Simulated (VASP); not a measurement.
# CrBr2 (Fm-3m) in VASP: single point with PBE

Aim: the single point of CrBr2 with PBE.

Everything below comes from runs of VASP 6.6.1. Logs are shortened: lines on timing, memory, paths and dates and some standing lists are left out, and cuts for length are marked.

## 1. The cell of the first run

The structure is cubic, space group Fm-3m (No. 225). The conventional cell has a = 5.578 Å, b = 5.578 Å, c = 5.578 Å, α = 90.00°, β = 90.00°, γ = 90.00°. Br (site symmetry -43m) has 4 Cr at 2.42 Å and 6 Br at 2.79 Å within 3.2 Å. Within 3.2 Å of Cr (site symmetry m-3m) lie 8 Br at 2.42 Å.

## 2. Single point, PBE

File INCAR:

```
PREC = Accurate
ENCUT = 500
EDIFF = 1E-6
ISMEAR = -1
SIGMA = 0.1
LREAL = F
LASPH = T
NELM = 120
ALGO = Normal
ISIF = 2
LWAVE = F
LCHARG = F
GGA = PE
NBANDS = 20
GGA_COMPAT = F
```

File KPOINTS:

```
Automatic mesh
0
Gamma
  10 10 10
```

File POSCAR:

```
CrBr2
1.0
    0.0000000000      2.7890230000      2.7890230000
    2.7890230000      0.0000000000      2.7890230000
    2.7890230000      2.7890230000      0.0000000000
Br Cr
2 1
Direct
    0.2500000000      0.2500000000      0.2500000000
    0.7500000000      0.7500000000      0.7500000000
    0.0000000000      0.0000000000      0.0000000000
```

Potentials or basis: VASP PAW PBE potentials, release 64 (Br, Cr_pv).

Run with:

```console
cat potpaw_PBE.64/Br/POTCAR potpaw_PBE.64/Cr_pv/POTCAR > POTCAR
mpirun -np 1 vasp_std > vasp.out
```

OUTCAR:

```text
PREC = Accurate
   ENCUT = 500
   EDIFF = 1E-6
   ISMEAR = -1
   LREAL = F
   LASPH = T
   NELM = 120
   ISIF = 2
   GGA = PE

 ion  position               nearest neighbor table
   1  0.250  0.250  0.250-   3 2.42   3 2.42   3 2.42   3 2.42   2 2.79   2 2.79   2 2.79   2 2.79
                             2 2.79   2 2.79
   2  0.750  0.750  0.750-   3 2.42   3 2.42   3 2.42   3 2.42   1 2.79   1 2.79   1 2.79   1 2.79
                             1 2.79   1 2.79
   3  0.000  0.000  0.000-   2 2.42   2 2.42   2 2.42   1 2.42   2 2.42   1 2.42   1 2.42   1 2.42

  LATTYP: Found a face centered cubic cell.
 ALAT       =     5.5780460000

  Lattice vectors:

 A1 = (   0.0000000000,   2.7890230000,   2.7890230000)
 A2 = (   2.7890230000,   0.0000000000,   2.7890230000)
 A3 = (   2.7890230000,   2.7890230000,   0.0000000000)

Analysis of symmetry for initial positions (statically):
=====================================================================
 Subroutine PRICEL returns:
 Original cell was already a primitive cell.

 Routine SETGRP: Setting up the symmetry group for a
 face centered cubic supercell.

 Subroutine GETGRP returns: Found 48 space group operations
 (whereof 48 operations were pure point group operations)
 out of a pool of 48 trial point group operations.

The static configuration has the point symmetry O_h .

Analysis of symmetry for dynamics (positions and initial velocities):
=====================================================================
 Subroutine PRICEL returns:
 Original cell was already a primitive cell.

 Routine SETGRP: Setting up the symmetry group for a
 face centered cubic supercell.

 Subroutine GETGRP returns: Found 48 space group operations
 (whereof 48 operations were pure point group operations)
 out of a pool of 48 trial point group operations.

The dynamic configuration has the point symmetry O_h .

 Subroutine INISYM returns: Found 48 space group operations
 (whereof 48 operations are pure point group operations),
 and found     1 'primitive' translations

----------------------------------------------------------------------------------------

                                     Primitive cell

  volume of cell :      43.3897

  direct lattice vectors                    reciprocal lattice vectors
     0.000000000  2.789023000  2.789023000    -0.179274248  0.179274248  0.179274248
     2.789023000  0.000000000  2.789023000     0.179274248 -0.179274248  0.179274248
     2.789023000  2.789023000  0.000000000     0.179274248  0.179274248 -0.179274248

  length of vectors
     3.944274152  3.944274152  3.944274152     0.310512105  0.310512105  0.310512105

  position of ions in fractional coordinates (direct lattice)
     0.250000000  0.250000000  0.250000000
     0.750000000  0.750000000  0.750000000
     0.000000000  0.000000000  0.000000000

  ion indices of the primitive-cell ions
   primitive index   ion index
                 1           1
                 2           2
                 3           3

----------------------------------------------------------------------------------------

 KPOINTS: Automatic mesh

Automatic generation of k-mesh.
 Grid dimensions read from file:
 generate k-points for:   10   10   10

 Generating k-lattice:

  Cartesian coordinates                     Fractional coordinates (reciprocal lattice)
    -0.017927425  0.017927425  0.017927425     0.100000000  0.000000000  0.000000000
     0.017927425 -0.017927425  0.017927425     0.000000000  0.100000000  0.000000000
     0.017927425  0.017927425 -0.017927425     0.000000000  0.000000000  0.100000000

  Length of vectors
     0.031051211  0.031051211  0.031051211

  Shift w.r.t. Gamma in fractional coordinates (k-lattice)
     0.000000000  0.000000000  0.000000000

 Subroutine IBZKPT returns following result:
 ===========================================

 Found     47 irreducible k-points:

 Following reciprocal coordinates:
            Coordinates               Weight
  0.000000  0.000000  0.000000      1.000000
  0.100000  0.000000  0.000000      8.000000
  0.200000  0.000000  0.000000      8.000000
  0.300000  0.000000  0.000000      8.000000
  0.400000  0.000000  0.000000      8.000000
  0.500000  0.000000  0.000000      4.000000
[... 16 lines left out ...]
  0.300000  0.300000  0.000000      6.000000
  0.400000  0.300000  0.000000     24.000000
 [... further k-points ...]
   k-points           NKPTS =     47   k-points in BZ     NKDIM =     47   number of bands    NBANDS=     20
   number of dos      NEDOS =    301   number of ions     NIONS =      3
   total plane-waves  NPLWV =  27000
   dimension x,y,z NGX =    30 NGY =   30 NGZ =   30
   dimension x,y,z NGXF=    60 NGYF=   60 NGZF=   60
   ions per type =               2   1
   NGX,Y,Z   is equivalent  to a cutoff of  12.64, 12.64, 12.64 a.u.
   NGXF,Y,Z  is equivalent  to a cutoff of  25.29, 25.29, 25.29 a.u.
 SYSTEM =  unknown system
   PREC   = accura    normal or accurate (medium, high low for compatibility)
   ISTART =      0    job   : 0-new  1-cont  2-samecut
   ICHARG =      2    charge: 1-file 2-atom 10-const
   ISPIN  =      1    spin polarized calculation?
   LNONCOLLINEAR =      F non collinear calculations
   LSORBIT =      F    spin-orbit coupling
   LASPH  =      T    aspherical Exc in radial PAW
   ENCUT  =  500.0 eV  36.75 Ry    6.06 a.u.   7.19  7.19  7.19*2*pi/ulx,y,z
   NELM   =    120;   NELMIN=  2; NELMDL= -5     # of ELM steps
   EDIFF  = 0.1E-05   stopping-criterion for ELM
   LREAL  =      F    real-space projection
   EDIFFG = 0.1E-04   stopping-criterion for IOM
   NSW    =      0    number of steps for IOM
   IBRION =     -1    ionic relax: 0-MD 1-quasi-New 2-CG
   NFREE  =      0    steps in history (QN), initial steepest desc. (CG)
   ISIF   =      2    stress and relaxation
   ISYM   =      2    0-nonsym 1-usesym 2-fastsym
   POTIM  = 0.5000    time-step for ionic-motion
   TEBEG  =    0.0;   TEEND  =   0.0 temperature during run
   PSTRESS=    0.0 pullay stress
   NELECT =      26.0000    total number of electrons
   NUPDOWN=      -1.0000    fix difference up-down
   EMIN   =  10.00;   EMAX   =-10.00  energy-range for DOS
   EFERMI =   0.00;   METHOD = LEGACY
   ISMEAR =    -1;   SIGMA  =   0.10  broadening in eV -4-tet -1-fermi 0-gaus
   EFERMI_NEDOS =   21; number of points for ismear=-14 and -15
   IALGO  =     38    algorithm
   IMIX   =      4    mixing-type and parameters
     AMIX     =   0.40;   BMIX     =  1.00
     AMIX_MAG =   1.60;   BMIX_MAG =  1.00
  volume/ion in A,a.u.               =      14.46        97.60
  Fermi-wavevector in a.u.,A,eV,Ry     =   1.380185  2.608171 25.917869  1.904910
  Thomas-Fermi vector in A             =   2.505085
   LORBIT       =      0    0 simple, 1 ext, 2 COOP (PROOUT), +10 PAW based schemes
   GGA     = PE    functional components
   LHFCALC =     F    Hartree Fock is set to
   AEXX    =    0.0000 exact exchange contribution
   IVDW    =     0    specifies the selected vdW correction
   LEPSILON=     F    determine dielectric tensor
   LRPA    =     F    only Hartree local field effects (RPA)
 non-spin polarized calculation
  energy-cutoff  :      500.00
  volume of cell :       43.39
 maximum number of plane-waves:      1114
 NGX is ok and might be reduce to    30
   NGX = 15   NGY = 15   NGZ = 15

 number of electron      25.9999994 magnetization

 Free energy of the ion-electron system (eV)
  ---------------------------------------------------
  ext. energy  EPLUGINS =         0.00000000
  ---------------------------------------------------
  free energy    TOTEN  =        -9.79818704 eV

  energy without entropy =       -9.78855144  energy(sigma->0) =       -9.79336924

 E-fermi :  10.3426     XC(G=0): -12.0481

 val. band max:       10.0365900645   @ k =   0.5000   0.5000   0.0000
 cond. band min:      10.5908575286   @ k =   0.3000   0.0000   0.0000
 fundamental gap:      0.5542674642
 Fermi energy:        10.3425971126

 k-point     1 :       0.0000    0.0000    0.0000
  band No.  band energies     occupation
      1     -32.6927      2.00000
      2     -32.6927      2.00000
      3     -32.6927      2.00000
      4     -10.1891      2.00000
      5      -4.7191      2.00000
      6       2.1194      2.00000
[... 12 lines left out ...]
     19      13.3831      0.00000
     20      15.5383      0.00000

 k-point     2 :       0.1000    0.0000    0.0000
  band No.  band energies     occupation
      1     -32.6947      2.00000
      2     -32.6931      2.00000
      3     -32.6930      2.00000
      4     -10.0806      2.00000
      5      -4.9454      2.00000
      6       2.1895      2.00000
[... 12 lines left out ...]
     19      14.2159      0.00000
     20      16.0851      0.00000

 k-point     3 :       0.2000    0.0000    0.0000
  band No.  band energies     occupation
      1     -32.6998      2.00000
      2     -32.6938      2.00000
      3     -32.6938      2.00000
      4      -9.7638      2.00000
      5      -5.5198      2.00000
      6       2.3932      2.00000
[... 12 lines left out ...]
     19      15.1175      0.00000
     20      17.4248      0.00000

 k-point     4 :       0.3000    0.0000    0.0000
  band No.  band energies     occupation
      1     -32.7060      2.00000
      2     -32.6947      2.00000
      3     -32.6947      2.00000
      4      -9.2645      2.00000
      5      -6.2641      2.00000
      6       2.7079      2.00000
[... 429 lines left out ...]
 k-point    23 :       0.3000    0.3000    0.0000
  band No.  band energies     occupation
      1     -32.7065      2.00000
      2     -32.6973      2.00000
      3     -32.6973      2.00000
      4      -9.0388      2.00000
      5      -6.2128      2.00000
      6       1.8106      2.00000
[... 12 lines left out ...]
     19      17.5826      0.00000
     20      18.1285      0.00000

 k-point    24 :       0.4000    0.3000    0.0000
  band No.  band energies     occupation
      1     -32.7094      2.00000
      2     -32.6988      2.00000
      3     -32.6981      2.00000
      4      -8.6632      2.00000
      5      -6.5439      2.00000
      6       1.0130      2.00000
[... 12 lines left out ...]
     19      18.0891      0.00000
     20      18.1716      0.00000

 [... further k-points ...]

------------------------ aborting loop because EDIFF is reached ----------------------------------------

  FORCE on cell =-STRESS in cart. coord.  units (eV):
  Direction    XX          YY          ZZ          XY          YZ          ZX
  --------------------------------------------------------------------------------------
  -------------------------------------------------------------------------------------
  Total       13.4566796     13.4566796     13.4566796      0.0000000      0.0000000     -0.0000000
  in kB      496.8922386    496.8922386    496.8922386      0.0000000      0.0000000     -0.0000000
  external PRESSURE =     496.8922386 kB  Pullay stress =       0.0000000 kB

 VOLUME and BASIS-vectors are now :
 -----------------------------------------------------------------------------
  energy-cutoff  :      500.00
  volume of cell :       43.39
      direct lattice vectors                 reciprocal lattice vectors
     0.000000000  2.789023000  2.789023000    -0.179274248  0.179274248  0.179274248
     2.789023000  0.000000000  2.789023000     0.179274248 -0.179274248  0.179274248
     2.789023000  2.789023000  0.000000000     0.179274248  0.179274248 -0.179274248

 POSITION                                       TOTAL-FORCE (eV/Angst)
 -----------------------------------------------------------------------------------
      1.39451      1.39451      1.39451         0.000000     -0.000000      0.000000
      4.18353      4.18353      4.18353         0.000000      0.000000     -0.000000
      0.00000      0.00000      0.00000        -0.000000     -0.000000      0.000000
 -----------------------------------------------------------------------------------
    total drift:                                0.000000     -0.000000     -0.000000

  FREE ENERGIE OF THE ION-ELECTRON SYSTEM (eV)
  ---------------------------------------------------
  free  energy   TOTEN  =        -9.7981870411 eV

  energy  without entropy=       -9.7885514399  energy(sigma->0) =       -9.79336924
```

Run time: 81 s. Hardware: 1 thread of Intel Xeon 8259CL, shared host; peak memory 0.19 GiB.

Results:

```yaml
Free_energy: -9.7982 eV
Pressure: 49.7 GPa
Band_gap_on_the_k_mesh: 0.55 eV (least direct gap 0.86 eV)
```

Levels at points of the mesh, in eV from the valence-band top:
```csv
k point,band 9,band 10,band 11,band 12,band 13,band 14,band 15,band 16,band 17,band 18
"(0.00, 0.00, 0.00)",-2.28,-2.28,-2.28,-1.14,-1.14,2.47,2.47,2.47,3.35,3.35
"(0.50, 0.00, 0.00)",-5.53,-5.53,-5.42,-0.67,-0.67,0.76,2.37,2.37,6.54,8.07
"(0.50, 0.50, 0.00)",-3.11,-3.11,-1.41,-0.22,0.00,0.86,2.34,2.34,3.71,7.18
```

Caveat: the cell stands under pressure; the run has no spin polarisation.
